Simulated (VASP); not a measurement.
Data:

```xyz
2
Lattice="0.0000 2.4524 2.4524 2.4524 0.0000 2.4524 2.4524 2.4524 0.0000" Properties=species:S:1:pos:R:3 pbc="T T T"
Y      0.0000     0.0000     0.0000
N      2.4524     2.3024     2.4524
```

Computed with PBE GGA, VASP's PBE PAW potentials (set 64) (plane waves; VASP). Run with 600 eV cut-off, 8×8×8 Γ-centred mesh, Gaussian smearing of 0.050 eV, potentials Y_sv N.

Question: Which forces act on the atoms, in eV/Å?

Answer: 
| atom | Fx | Fy | Fz |
|---|---|---|---|
| Y1 | 0.000 | -0.413 | 0.000 |
| N2 | 0.000 | 0.413 | 0.000 |

Question: Give the stress tensor in GPa (positive for a compressed cell).

Answer: 
```
-0.71   0.00   0.00
 0.00   3.59   0.00
 0.00   0.00  -0.71
```
The pressure is its mean diagonal, 0.72 GPa.

The compound is YN in the rock salt structure. This cell was strained or had an atom moved on purpose.
